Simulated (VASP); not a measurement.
Here is the system:

```
CELL_PARAMETERS angstrom
      9.31125     0.00000     0.00000
      0.00000     9.31125     0.00000
      0.00000     0.00000     8.90603
ATOMIC_POSITIONS crystal
  Ti 0.00000 0.00000 0.00000
  Ti 0.25000 0.25000 0.16667
  Ti 0.00000 0.00000 0.33333
  Ti 0.25000 0.25000 0.50000
  Ti 0.00000 0.00000 0.66667
  Ti 0.25000 0.25000 0.83333
  Ti 0.00000 0.50000 0.00000
  Ti 0.25000 0.75000 0.16667
  Ti 0.00000 0.50000 0.33333
  Ti 0.25000 0.75000 0.50000
  Ti 0.00000 0.50000 0.66667
  Ti 0.25000 0.75000 0.83333
  Ti 0.50000 0.00000 0.00000
  Ti 0.75000 0.25000 0.16667
  Ti 0.50000 0.00000 0.33333
  Ti 0.75000 0.25000 0.50000
  Ti 0.50000 0.00000 0.66667
  Ti 0.75000 0.25000 0.83333
  Ti 0.50413 0.49611 0.99836
  Ti 0.75000 0.75000 0.16667
  Ti 0.75000 0.75000 0.50000
  Ti 0.50291 0.50465 0.66928
  Ti 0.75000 0.75000 0.83333
  O  0.15250 0.15250 0.00000
  O  0.40250 0.09750 0.16667
  O  0.09750 0.40250 0.16667
  O  0.34750 0.34750 0.00000
  O  0.15250 0.15250 0.33333
  O  0.40250 0.09750 0.50000
  O  0.09750 0.40250 0.50000
  O  0.35102 0.34503 0.32961
  O  0.15250 0.15250 0.66667
  O  0.40250 0.09750 0.83333
  O  0.09750 0.40250 0.83333
  O  0.34750 0.34750 0.66667
  O  0.15250 0.65250 0.00000
  O  0.39986 0.60139 0.16874
  O  0.09750 0.90250 0.16667
  O  0.34750 0.84750 0.00000
  O  0.15250 0.65250 0.33333
  O  0.40739 0.60062 0.49979
  O  0.09750 0.90250 0.50000
  O  0.34750 0.84750 0.33333
  O  0.15250 0.65250 0.66667
  O  0.40250 0.59750 0.83333
  O  0.09750 0.90250 0.83333
  O  0.34750 0.84750 0.66667
  O  0.65250 0.15250 0.00000
  O  0.90250 0.09750 0.16667
  O  0.60214 0.40198 0.16545
  O  0.84750 0.34750 0.00000
  O  0.65250 0.15250 0.33333
  O  0.90250 0.09750 0.50000
  O  0.59748 0.40037 0.50246
  O  0.84750 0.34750 0.33333
  O  0.65250 0.15250 0.66667
  O  0.90250 0.09750 0.83333
  O  0.59750 0.40250 0.83333
  O  0.84750 0.34750 0.66667
  O  0.65250 0.65250 0.00000
  O  0.90250 0.59750 0.16667
  O  0.59750 0.90250 0.16667
  O  0.84750 0.84750 0.00000
  O  0.65018 0.65199 0.33031
  O  0.90250 0.59750 0.50000
  O  0.59750 0.90250 0.50000
  O  0.84750 0.84750 0.33333
  O  0.65250 0.65250 0.66667
  O  0.90250 0.59750 0.83333
  O  0.59750 0.90250 0.83333
  O  0.84750 0.84750 0.66667
```
Cell charge +2.

The numbers are results of PBE GGA, VASP's PBE PAW potentials (set 64) (plane waves; VASP), not measurements. Numerical set-up: PREC = Normal, LREAL = Auto, ISYM = 0, NELECT = 378.0, EDIFF = 1E-5, 400 eV cut-off, 1×1×1 Γ-centred mesh, Gaussian smearing of 0.050 eV, potentials Ti O.

At this cut-off the stress carries a Pulay error, which pulls relaxed volumes low. The cell is charged, with a uniform compensating background, so its pressure depends on the arbitrary zero of the potential and is no measure of the defect's real strain. The supercell is sampled at Γ alone, which is coarse: total energies, pressure and levels can be off, energies of defects by several tenths of an eV.

The ions are relaxed. What does this cell relax into?

```
CELL_PARAMETERS angstrom
      9.31125     0.00000     0.00000
      0.00000     9.31125     0.00000
      0.00000     0.00000     8.90603
ATOMIC_POSITIONS crystal
  Ti 0.00034 0.00006 0.00108
  Ti 0.25482 0.25480 0.17109
  Ti 0.00023 0.00004 0.33327
  Ti 0.25487 0.25483 0.49537
  Ti 0.00048 0.00021 0.66549
  Ti 0.24793 0.24773 0.83319
  Ti 0.00006 0.49994 0.00058
  Ti 0.25402 0.74608 0.16894
  Ti 0.00005 0.50005 0.33327
  Ti 0.25410 0.74613 0.49766
  Ti 0.00012 0.49985 0.66596
  Ti 0.25372 0.74619 0.83330
  Ti 0.50010 0.99996 0.00054
  Ti 0.74639 0.25391 0.16908
  Ti 0.50004 0.00009 0.33326
  Ti 0.74635 0.25365 0.49780
  Ti 0.50006 0.99993 0.66594
  Ti 0.74651 0.25347 0.83335
  Ti 0.50030 0.50010 0.01208
  Ti 0.74540 0.74541 0.17113
  Ti 0.74551 0.74545 0.49538
  Ti 0.50025 0.50014 0.65452
  Ti 0.75264 0.75252 0.83321
  O  0.15208 0.15190 0.00020
  O  0.40358 0.09861 0.16637
  O  0.09883 0.40356 0.16640
  O  0.34792 0.34766 0.99706
  O  0.15112 0.15106 0.33327
  O  0.40377 0.09879 0.50022
  O  0.09880 0.40352 0.50017
  O  0.34352 0.34340 0.33320
  O  0.15215 0.15190 0.66630
  O  0.40185 0.09790 0.83330
  O  0.09799 0.40161 0.83333
  O  0.34780 0.34790 0.66945
  O  0.14797 0.65393 0.99827
  O  0.39364 0.60669 0.14949
  O  0.09748 0.90277 0.16556
  O  0.34624 0.85222 0.99815
  O  0.15018 0.65247 0.33333
  O  0.39388 0.60697 0.51724
  O  0.09747 0.90282 0.50105
  O  0.34764 0.85016 0.33324
  O  0.14807 0.65383 0.66822
  O  0.40079 0.59949 0.83332
  O  0.09784 0.90215 0.83329
  O  0.34615 0.85236 0.66842
  O  0.65411 0.14780 0.99839
  O  0.90300 0.09727 0.16556
  O  0.60710 0.39362 0.14934
  O  0.85252 0.34598 0.99822
  O  0.65264 0.15000 0.33327
  O  0.90293 0.09716 0.50102
  O  0.60685 0.39329 0.51737
  O  0.85036 0.34741 0.33348
  O  0.65422 0.14766 0.66842
  O  0.90250 0.09771 0.83333
  O  0.59976 0.40050 0.83332
  O  0.85249 0.34598 0.66840
  O  0.65257 0.65245 0.99702
  O  0.90153 0.59646 0.16642
  O  0.59665 0.90144 0.16644
  O  0.84836 0.84818 0.00031
  O  0.65701 0.65676 0.33333
  O  0.90160 0.59656 0.50023
  O  0.59656 0.90132 0.50018
  O  0.84925 0.84910 0.33329
  O  0.65265 0.65235 0.66953
  O  0.90252 0.59848 0.83327
  O  0.59859 0.90227 0.83331
  O  0.84835 0.84822 0.66626
```
Cell charge +2.

How much energy does the relaxation gain?

The energy (σ→0) changes by -23.1 meV/atom, in 20 ionic steps.

```csv
step,E(σ→0) (eV),max force (eV/Å),pressure (GPa),volume (Å³)
1,-612.8130,2.848,-8.85,772.15
2,-614.2064,0.984,-8.12,772.15
3,-614.2523,0.782,-7.72,772.15
4,-614.2533,0.811,-7.77,772.15
5,-614.3398,0.746,-7.48,772.15
6,-614.3520,0.411,-7.59,772.15
7,-614.3956,0.292,-7.60,772.15
8,-614.3960,0.304,-7.59,772.15
9,-614.4208,0.176,-7.48,772.15
10,-614.4239,0.186,-7.43,772.15
11,-614.4386,0.104,-7.34,772.15
12,-614.4402,0.128,-7.30,772.15
13,-614.4462,0.082,-7.31,772.15
14,-614.4463,0.091,-7.31,772.15
15,-614.4486,0.070,-7.32,772.15
16,-614.4486,0.071,-7.33,772.15
17,-614.4497,0.039,-7.32,772.15
18,-614.4496,0.051,-7.32,772.15
19,-614.4496,0.041,-7.32,772.15
20,-614.4503,0.026,-7.31,772.15
```

The cell is a supercell with a defect, built from TiO2 (rutile): vac_Ti, charge +2. A titanium vacancy is an acceptor, normally neutral or negative, so +2 is an unusual state with extra holes in the oxygen states. The run is not spin-polarised, so no state with unpaired spins was tried.
